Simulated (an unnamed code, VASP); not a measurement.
# Al2O3 (amorphous Al2O3 at 3.05 g/cm^3) in two plane-wave programs, part 2 of 2

Aim: how closely do two programs agree when they are given the same cell, functional and k mesh? Of the first pair: The structure shown is the start of the unnamed-code relaxation below; VASP solves that cell, so the two are compared at the walk's first step.

VASP 6.6.1 and the unnamed code.

So far: The starting structure; the unnamed code: relaxation, PBE.

## (3) VASP: single point, PBE, start cell, pair 1

Level of this step: PBE; plane waves and PAW (Al, O) (VASP).

The same cell, functional and mesh now go to VASP, with its own data sets.

Lines of VASP's logs that name or quote its potential files are left out.

File INCAR:

```
SYSTEM = Al2O3
PREC = Accurate
ENCUT = 520
EDIFF = 1E-06
NELM = 120
ISMEAR = 0
SIGMA = 0.01
LREAL = Auto
ALGO = Normal
GGA = PE
NBANDS = 280
LORBIT = 11
LWAVE = .FALSE.
LCHARG = .FALSE.
ISIF = 2
LASPH = .TRUE.
GGA_COMPAT = .FALSE.
EFERMI = MIDGAP
NCORE = 2
```

File POSCAR:

```
Al2O3
1.0
    9.9973000000      0.0000000000      0.0000000000
    0.0000000000      9.9973000000      0.0000000000
    0.0000000000      0.0000000000      9.9973000000
Al O
36 54
Direct
    0.9387834715      0.4971942424      0.5196002921
    0.3754613746      0.6482150181      0.5628019565
    0.4785792164      0.4967441209      0.0737199044
    0.1672951697      0.1755774059      0.3507246957
    0.0207556040      0.9993498245      0.0997069209
    0.7425504886      0.3936362818      0.9104058096
    0.0816620488      0.9456153161      0.5377852020
    0.4824102508      0.0765406660      0.9115461175
    0.2431356466      0.7460014204      0.0756404229
    0.2670220960      0.5036459844      0.3122443060
    0.0840126834      0.3029317916      0.1235233513
    0.6445240215      0.1602632711      0.3972372541
    0.9312714433      0.7348984226      0.7058305743
    0.0264771488      0.3683094435      0.8025466876
    0.2901383374      0.3081932122      0.8808778370
    0.7276564672      0.8109789643      0.9129164875
    0.7574044992      0.7182039151      0.2286917468
    0.2365038560      0.3879147370      0.6073639883
    0.5482180189      0.2935092475      0.6760625369
    0.2675922499      0.8577115821      0.3206465746
    0.0268772569      0.7234353275      0.2913486641
    0.5289728227      0.8797675372      0.4503215868
    0.3210966961      0.0872635612      0.5515989317
    0.5466475949      0.9090554450      0.1721564823
    0.6070739100      0.9817550739      0.7038200314
    0.8106888860      0.3888649935      0.2785952207
    0.8087183540      0.9098756664      0.4881818091
    0.9546877657      0.6126054035      0.9896672101
    0.8745861383      0.0936452842      0.8597721385
    0.9086453342      0.2034349274      0.5470477029
    0.5674332070      0.5797265262      0.3625878987
    0.4528922809      0.7452412151      0.8633931161
    0.2068158403      0.6320106429      0.8197513329
    0.6650595661      0.5830574255      0.6776429636
    0.7242555490      0.1431186420      0.1027977554
    0.1965030558      0.9873165755      0.8424374581
    0.3799725926      0.3174957238      0.7121222730
    0.5036759925      0.9116861553      0.8425174797
    0.0314084803      0.1056985386      0.4649255299
    0.9045542296      0.6692506977      0.1442589499
    0.8512198294      0.0268972623      0.1045282226
    0.9342922589      0.3711802187      0.1639542677
    0.4464005281      0.5107278965      0.2578296140
    0.0920948656      0.6893561262      0.7076710712
    0.7235053464      0.5371750373      0.3049823452
    0.7795304732      0.2251807988      0.9539175577
    0.5747351785      0.1490102328      0.7749592390
    0.1106798836      0.2938493393      0.9489962290
    0.6456043132      0.4709671611      0.0280375701
    0.8339051544      0.6048933212      0.6228481690
    0.5816470447      0.0036709912      0.3302991808
    0.1990637472      0.0000900243      0.6594880618
    0.1154911826      0.8363158053      0.4109609595
    0.3791023576      0.7860822422      0.4581837096
    0.4702769748      0.0115231112      0.5791163614
    0.3766917068      0.8647934942      0.1776679704
    0.9340321887      0.8820881638      0.6080341692
    0.3910255769      0.3675792464      0.0007802107
    0.1274844208      0.6247486821      0.9804647255
    0.2865173597      0.5164694468      0.4949636402
    0.1923519350      0.3539755734      0.2621807888
    0.7095915897      0.2369939884      0.2506576776
    0.2007442009      0.4540926050      0.7900633171
    0.6577876027      0.4171626339      0.7473317796
    0.8475288328      0.8229922079      0.3460834425
    0.7732587799      0.0861732668      0.5020155442
    0.3640582957      0.6688005762      0.7313674692
    0.4076300601      0.6470346994      0.0020905645
    0.2468166405      0.2407450012      0.5099476859
    0.2786752423      0.0314784992      0.3821831895
    0.0030208156      0.5839376632      0.3931761576
    0.2544487011      0.8364158323      0.9088353856
    0.5489882268      0.5866784032      0.5398957719
    0.9239194583      0.2005541496      0.7266261891
    0.9059746131      0.4673161754      0.8844588039
    0.8817580747      0.7343582767      0.8770668080
    0.8620427515      0.3467536235      0.4510917948
    0.0453222370      0.3973472838      0.6189871265
    0.3144549028      0.1171616336      0.8870795115
    0.0341292149      0.0184449801      0.9127964550
    0.7575445370      0.9642503476      0.8216618487
    0.1050383604      0.8593120142      0.1503405920
    0.5678133096      0.0623768417      0.0618867094
    0.6670000900      0.8053274384      0.0780110630
    0.5702339632      0.2661518610      0.5076370620
    0.6271693357      0.6932471767      0.8110089724
    0.5930501235      0.7518930111      0.3178658238
    0.6611985236      0.8595220710      0.5714542927
    0.2192191892      0.6562571894      0.2413551659
    0.0935852680      0.1350664679      0.1872405549
```

File KPOINTS:

```
Automatic mesh
0
Gamma
1 1 1
0 0 0
```

The projector-augmented-wave data sets are Al and O (PBE family, release 64).

Launch:

```sh
> mpirun -np 8 vasp_gam
```

Numbers of over 12 decimals in the logs are rounded to 6 here.

What it wrote:

```text
[banner, memory and clock lines left out]
running    8 mpi-ranks, on    1 nodes
[...]
LDA part: xc-table for (Slater+PW92), standard interpolation
 POSCAR, INCAR and KPOINTS ok, starting setup
[...]
entering main loop
       N       E                     dE             d eps       ncg     rms          rms(c)
DAV:   1     0.367876465390E+04    0.36788E+04   -0.25282E+05   560   0.152E+03
DAV:   2    -0.439555791116E+03   -0.41183E+04   -0.39766E+04   696   0.362E+02
DAV:   3    -0.752804977017E+03   -0.31325E+03   -0.31118E+03   664   0.106E+02
DAV:   4    -0.758263372943E+03   -0.54584E+01   -0.54414E+01   656   0.153E+01
[...]
DAV:  16    -0.661622475088E+03    0.22754E-05   -0.38882E-05   664   0.214E-02    0.932E-03
DAV:  17    -0.661622475621E+03   -0.53286E-06   -0.26893E-05   664   0.135E-02    0.614E-03
DAV:  18    -0.661622475174E+03    0.44686E-06   -0.36633E-06   520   0.512E-03
   1 F= -.66162248E+03 E0= -.66162248E+03  d E =0.000000E+00
```

Parts of OUTCAR (step 3):

```text
  FREE ENERGIE OF THE ION-ELECTRON SYSTEM (eV)
  ---------------------------------------------------
  free  energy   TOTEN  =      -661.6224751740 eV

  energy  without entropy=     -661.6224751740  energy(sigma->0) =     -661.62247517
```

The run ends at a pressure of 2.37 GPa, with forces up to 1.9 eV/Å.

## (4) Differences

Known differences besides the potentials themselves: fixed occupations in the unnamed code, narrow Gaussian smearing in VASP; the cutoff is 420 eV in the unnamed code and 520 eV in VASP (PREC = Accurate, projectors in real space). Total energies have different zeros and are not compared.

Forces on 10 of the 90 atoms, those with the largest forces and the largest differences (eV/Å; atoms numbered as in POSCAR):

| atom | unnamed code x, y, z | VASP x, y, z |
| --- | --- | --- |
| Al13 | 0.077, -0.472, 0.115 | 0.038, -0.453, 0.105 |
| Al15 | -0.094, 0.005, -0.279 | -0.111, -0.021, -0.301 |
| Al33 | -0.335, 0.517, 0.207 | -0.302, 0.508, 0.214 |
| O37 | -1.157, 0.285, -0.050 | -1.176, 0.291, -0.045 |
| O53 | 0.018, -0.957, -0.598 | 0.012, -0.967, -0.615 |
| O55 | 1.214, -0.808, 0.046 | 1.245, -0.818, 0.055 |
| O65 | 0.796, -0.731, -1.171 | 0.799, -0.737, -1.182 |
| O72 | 0.744, -1.059, 0.155 | 0.751, -1.079, 0.158 |
| O82 | 0.760, -1.508, 0.823 | 0.769, -1.530, 0.832 |
| O89 | -0.768, 1.140, -0.170 | -0.771, 1.155, -0.174 |

The forces differ by 11 meV/Å r.m.s., which is 2.5 % of the r.m.s. force of 0.435 eV/Å (both taken over all components).

## (5) the unnamed code: relaxation, PBE

This run makes the geometry at which the two programs are then compared. The cell compared in this pair holds 998.03 Å³, against 999.19 Å³ for the pair before.

The structure compared here is the end of the unnamed-code relaxation.

This is the run of step 2 again, met here at its other cell.

## (6) VASP: single point, PBE, relaxed cell, pair 2

The same cell, functional and mesh now go to VASP, with its own data sets.

INCAR: that of step 3 with these lines changed.

```diff
@@ -2,3 +2,3 @@
 PREC = Accurate
-ENCUT = 520
+ENCUT = 600
 EDIFF = 1E-06
```

File POSCAR:

```
Al2O3
1.0
   10.2632560000     -0.0076610000      0.0467800000
   -0.0076610000      9.8649580000     -0.0289630000
    0.0467800000     -0.0289630000      9.8577620000
Al O
36 54
Direct
    0.9439300000      0.5029100000      0.5222700000
    0.3780200000      0.6453100000      0.5589400000
    0.4797800000      0.4889500000      0.0672900000
    0.1695200000      0.1746300000      0.3499900000
    0.0244800000      0.9955200000      0.0954300000
    0.7372800000      0.3981300000      0.9071400000
    0.0825600000      0.9502600000      0.5386700000
    0.4784700000      0.0863300000      0.9220800000
    0.2484700000      0.7404500000      0.0749000000
    0.2696000000      0.5010400000      0.3095300000
    0.0786700000      0.3051800000      0.1261500000
    0.6499400000      0.1657800000      0.4022200000
    0.9317000000      0.7356300000      0.7098200000
    0.0230800000      0.3559700000      0.8037400000
    0.2866800000      0.3052900000      0.8836500000
    0.7228600000      0.8092700000      0.9123200000
    0.7582800000      0.7250800000      0.2297100000
    0.2344300000      0.3824700000      0.6094400000
    0.5407800000      0.2944800000      0.6755200000
    0.2657500000      0.8507500000      0.3193100000
    0.0230300000      0.7300200000      0.2918600000
    0.5332700000      0.8813400000      0.4548000000
    0.3256200000      0.0838600000      0.5468500000
    0.5427300000      0.9075200000      0.1764200000
    0.6058100000      0.9845400000      0.7101600000
    0.8201600000      0.3966400000      0.2791600000
    0.8098200000      0.9177000000      0.4934400000
    0.9549400000      0.6043300000      0.9947300000
    0.8749800000      0.0853400000      0.8769600000
    0.9185000000      0.2153100000      0.5548300000
    0.5673000000      0.5799800000      0.3540300000
    0.4445900000      0.7449800000      0.8631700000
    0.1980600000      0.6335500000      0.8156900000
    0.6633400000      0.5869800000      0.6734600000
    0.7245000000      0.1447100000      0.1004200000
    0.2027700000      0.9815400000      0.8409700000
    0.3717800000      0.3132200000      0.7123100000
    0.5026900000      0.9156600000      0.8514500000
    0.0348700000      0.1110700000      0.4659400000
    0.9093600000      0.6792400000      0.1487100000
    0.8558300000      0.0291500000      0.0722500000
    0.9348700000      0.3933400000      0.1487100000
    0.4438400000      0.5021000000      0.2548800000
    0.0877300000      0.6800900000      0.6933200000
    0.7259300000      0.5476300000      0.2977100000
    0.7708600000      0.2278100000      0.9492900000
    0.5719400000      0.1533100000      0.7822500000
    0.1139800000      0.2890100000      0.9501900000
    0.6466600000      0.4792000000      0.0316000000
    0.8309000000      0.6105800000      0.6215500000
    0.5836900000      0.0089400000      0.3319000000
    0.2061100000      0.9966600000      0.6583800000
    0.1167600000      0.8288300000      0.4164700000
    0.3799300000      0.7885100000      0.4553600000
    0.4759000000      0.0097300000      0.5816000000
    0.3734400000      0.8644400000      0.1690100000
    0.9345800000      0.8909600000      0.6156100000
    0.4003500000      0.3471900000      0.0037800000
    0.1275100000      0.6196200000      0.9838400000
    0.2815700000      0.5143300000      0.4925200000
    0.1919400000      0.3474100000      0.2604300000
    0.7201200000      0.2423900000      0.2521200000
    0.1918500000      0.4460400000      0.7850200000
    0.6538900000      0.4193600000      0.7437900000
    0.8548500000      0.8303500000      0.3441100000
    0.7794300000      0.0978500000      0.5076500000
    0.3590500000      0.6555400000      0.7322600000
    0.4015400000      0.6418500000      0.0064800000
    0.2537600000      0.2405500000      0.5011500000
    0.2774700000      0.0288800000      0.3777300000
    0.0064600000      0.5768800000      0.3826400000
    0.2604400000      0.8204700000      0.8990200000
    0.5460300000      0.5868500000      0.5364000000
    0.9303500000      0.2008200000      0.7412200000
    0.9023100000      0.4658400000      0.8805200000
    0.8784900000      0.7328400000      0.8829700000
    0.8552400000      0.3567600000      0.4553200000
    0.0428000000      0.3788100000      0.6113500000
    0.3098700000      0.1137200000      0.8965200000
    0.0433000000      0.0080000000      0.9105700000
    0.7544500000      0.9628200000      0.8175900000
    0.1116800000      0.8553700000      0.1566900000
    0.5669900000      0.0669100000      0.0743100000
    0.6710500000      0.8090100000      0.0853100000
    0.5617800000      0.2764700000      0.5017400000
    0.6178500000      0.6961900000      0.8117500000
    0.5909300000      0.7586400000      0.3160400000
    0.6641500000      0.8594200000      0.5758100000
    0.2223800000      0.6604700000      0.2443000000
    0.0844600000      0.1352500000      0.1904200000
```

KPOINTS is that of step 3.

Launch:

```sh
> mpirun -np 8 vasp_gam
```

What it wrote:

```text
[... set-up lines as in an earlier step ...]
 entering main loop
       N       E                     dE             d eps       ncg     rms          rms(c)
DAV:   1     0.393438375375E+04    0.39344E+04   -0.27359E+05   560   0.171E+03
DAV:   2    -0.407649377862E+03   -0.43420E+04   -0.41846E+04   696   0.377E+02
DAV:   3    -0.751737632629E+03   -0.34409E+03   -0.34158E+03   672   0.111E+02
DAV:   4    -0.758019232553E+03   -0.62816E+01   -0.62594E+01   664   0.165E+01
[...]
DAV:  16    -0.663902835282E+03    0.37713E-05   -0.20615E-05   656   0.175E-02    0.784E-03
DAV:  17    -0.663902835891E+03   -0.60819E-06   -0.23175E-05   656   0.126E-02    0.581E-03
DAV:  18    -0.663902835455E+03    0.43615E-06   -0.44182E-06   608   0.562E-03
   1 F= -.66390284E+03 E0= -.66390284E+03  d E =0.000000E+00
```

From OUTCAR (step 6):

```text
  Total       -1.9074991     -2.2005235     -2.0782937     -0.1090510     -0.0124655     -0.1220695
  in kB       -3.0621719     -3.5325739     -3.3363542     -0.1750632     -0.0200112     -0.1959623
  external PRESSURE =      -3.3103667 kB  Pullay stress =       0.0000000 kB

 POSITION                                       TOTAL-FORCE (eV/Angst)
 -----------------------------------------------------------------------------------
      9.70837      4.93883      5.17800        -0.019251      0.002085      0.029883
      3.90092      6.34687      5.50889         0.000605     -0.010252     -0.003913
      4.92351      4.81785      0.67161        -0.000484      0.014414      0.028803
      1.75486      1.71128      3.45299        -0.000584      0.001369     -0.013479
      0.24808      9.81781      0.91304        -0.005819      0.001975      0.003728
[...]
8.42753      3.89847      2.77877        -0.026990      0.007158      0.016731
      8.32744      9.03258      4.87552         0.009416      0.004321      0.005970
      9.84270      5.92556      9.83298        -0.009277     -0.002565     -0.005536
      9.02051      0.80977      8.68332        -0.000436     -0.005045     -0.015400
      9.45111      2.10092      5.50611        -0.015008     -0.000279      0.003892
      5.83446      5.70688      3.49968        -0.007864     -0.009387      0.010905
      4.59761      7.32079      8.50815         0.008737      0.000482     -0.007345
      2.06604      6.22480      8.03179         0.029429     -0.004496      0.003878
[...]
-----------------------------------------------------------------------------------
    total drift:                                0.003861     -0.024554     -0.009793

  FREE ENERGIE OF THE ION-ELECTRON SYSTEM (eV)
  ---------------------------------------------------
  free  energy   TOTEN  =      -663.9028354545 eV

  energy  without entropy=     -663.9028354545  energy(sigma->0) =     -663.90283545

[... 3 further parts left out ...]
[key lines of the parts left out:]
E-fermi :   5.7616
```

The run ends at a pressure of -0.33 GPa, with forces up to 0.037 eV/Å.

## (7) Comparison

What differs besides the data sets and the points named for the pairs above, as far as they apply: the cutoff is 420 eV in the unnamed code and 600 eV in VASP (PREC = Accurate, projectors in real space). Total energies have different zeros and are not compared.

The two programs side by side:

| quantity | unnamed code | VASP | difference |
| --- | --- | --- | --- |
| pressure (GPa) | 0.01 | -0.33 | +0.34 |
| gap on the k mesh (eV) | 3.455 | 3.443 | +0.012 |

The largest component of a force difference here is 31 meV/Å. A gap on the mesh is an upper bound, since the band edges may lie between its points.

## (8) Outcome

```
r.m.s. force difference (single point, PBE, start cell, pair 1)           : 2.5 % of the r.m.s. force
difference in gap on the k mesh (single point, PBE, relaxed cell, pair 2) : 0.012 eV
r.m.s. force difference (single point, PBE, relaxed cell, pair 2)         : 8.7 meV/Å
```

The r.m.s. force difference is 2.5 % of the r.m.s. force (single point, PBE, start cell, pair 1), within the 3 % picked in this series as the mark of a large difference. Such differences can come from data sets, numerical settings and the points named under the comparisons, not from the functional's error against experiment.

[Lines on the potential files, build, host, timing and source positions are cut from VASP's logs without a mark.]

[Logs are printed without paths, hosts, clocks, repeated set-up lines and the standing remarks that a program may print on its own settings, such as how far it seeks lower states.]

[Hosts, paths, dates, database ids (printed as entryN), source tags and the programs' standing remarks are cut or masked in the printed files.]

[VASP runs that did not converge can be left out without a line of their own.]
